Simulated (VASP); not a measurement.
Computed with PW91 GGA, VASP's PBE PAW potentials (set 64) (plane waves; VASP).

A VASP calculation is set up with these files.

KPOINTS:
```
Automatic mesh
0
Gamma
10 10 10
0 0 0
```

**POSCAR**
```
HgTe
1
    0.0000000000     3.3613243734     3.3613243734
    3.3613243734     0.0000000000     3.3613243734
    3.3613243734     3.3613243734     0.0000000000
Hg Te
1 1
Direct
  0.0000000000   0.0000000000   0.0000000000
  0.2500000000   0.2500000000   0.2500000000
```

INCAR:
```
# general
SYSTEM   =  HgTe
PREC     =  Accurate
ENCUT    =  520
LREAL    =  .FALSE.
LASPH    =  .TRUE.

# electronic loop
EDIFF    =  1E-7
NELM     =  100
ALGO     =  Normal
LMAXMIX  =  6

# smearing
ISMEAR   =  1
SIGMA    =  0.1

# functional
GGA      =  91

# ions
ISIF     =  2

# output
LWAVE    =  .FALSE.
LCHARG   =  .FALSE.
```

POTCAR, in this order: Hg Te (PBE.64 set). Program: vasp_std.

The run wrote:

File OSZICAR:
```
       N       E                     dE             d eps       ncg     rms          rms(c)
DAV:   1     0.104694691086E+03    0.10469E+03   -0.80320E+03  1238   0.118E+03
DAV:   2     0.633935344598E+00   -0.10406E+03   -0.98219E+02  1322   0.258E+02
DAV:   3    -0.390641725391E+01   -0.45404E+01   -0.45196E+01  1507   0.560E+01
DAV:   4    -0.395278130637E+01   -0.46364E-01   -0.46353E-01  1705   0.522E+00
DAV:   5    -0.395297219687E+01   -0.19089E-03   -0.19089E-03  1482   0.295E-01    0.584E+00
DAV:   6    -0.371205650168E+01    0.24092E+00   -0.63385E-01  1402   0.112E+01    0.483E+00
DAV:   7    -0.370785728313E+01    0.41992E-02   -0.10593E-01  1327   0.248E+00    0.212E+00
DAV:   8    -0.370700025871E+01    0.85702E-03   -0.83829E-03  1287   0.120E+00    0.585E-01
DAV:   9    -0.370693867574E+01    0.61583E-04   -0.96311E-04  1462   0.358E-01    0.877E-02
DAV:  10    -0.370697332435E+01   -0.34649E-04   -0.10213E-04  1362   0.102E-01    0.578E-02
DAV:  11    -0.370698856687E+01   -0.15243E-04   -0.28083E-05  1277   0.409E-02    0.165E-02
DAV:  12    -0.370698845433E+01    0.11254E-06   -0.34897E-06  1462   0.142E-02    0.716E-03
DAV:  13    -0.370698844472E+01    0.96111E-08   -0.31534E-07  1307   0.504E-03
   1 F= -.37069884E+01 E0= -.37070518E+01  d E =0.190012E-03
```

### OUTCAR
```
------------------------ aborting loop because EDIFF is reached ----------------------------------------
  FORCE on cell =-STRESS in cart. coord.  units (eV):
  Direction    XX          YY          ZZ          XY          YZ          ZX
  --------------------------------------------------------------------------------------
  Total       -0.4566278     -0.4566278     -0.4566278      0.0000000      0.0000000     -0.0000000
  in kB       -9.6318943     -9.6318943     -9.6318943      0.0000000      0.0000000     -0.0000000
  external PRESSURE =      -9.6318943 kB  Pullay stress =       0.0000000 kB
  volume of cell :       75.96
      direct lattice vectors                 reciprocal lattice vectors
     0.000000000  3.361324373  3.361324373    -0.148750892  0.148750892  0.148750892
     3.361324373  0.000000000  3.361324373     0.148750892 -0.148750892  0.148750892
     3.361324373  3.361324373  0.000000000     0.148750892  0.148750892 -0.148750892
 POSITION                                       TOTAL-FORCE (eV/Angst)
 -----------------------------------------------------------------------------------
      0.00000      0.00000      0.00000        -0.000000     -0.000000     -0.000000
      1.68066      1.68066      1.68066         0.000000      0.000000      0.000000
 -----------------------------------------------------------------------------------
    total drift:                                0.000000      0.000000      0.000000
  FREE ENERGIE OF THE ION-ELECTRON SYSTEM (eV)
  ---------------------------------------------------
  free  energy   TOTEN  =        -3.7069884447 eV

  energy  without entropy=       -3.7071784570  energy(sigma->0) =       -3.70705178
```
(Selected blocks of OUTCAR.)

The compound is HgTe in the zinc blende structure. This cell is one point of a volume scan, at 1.03 of the reference volume.
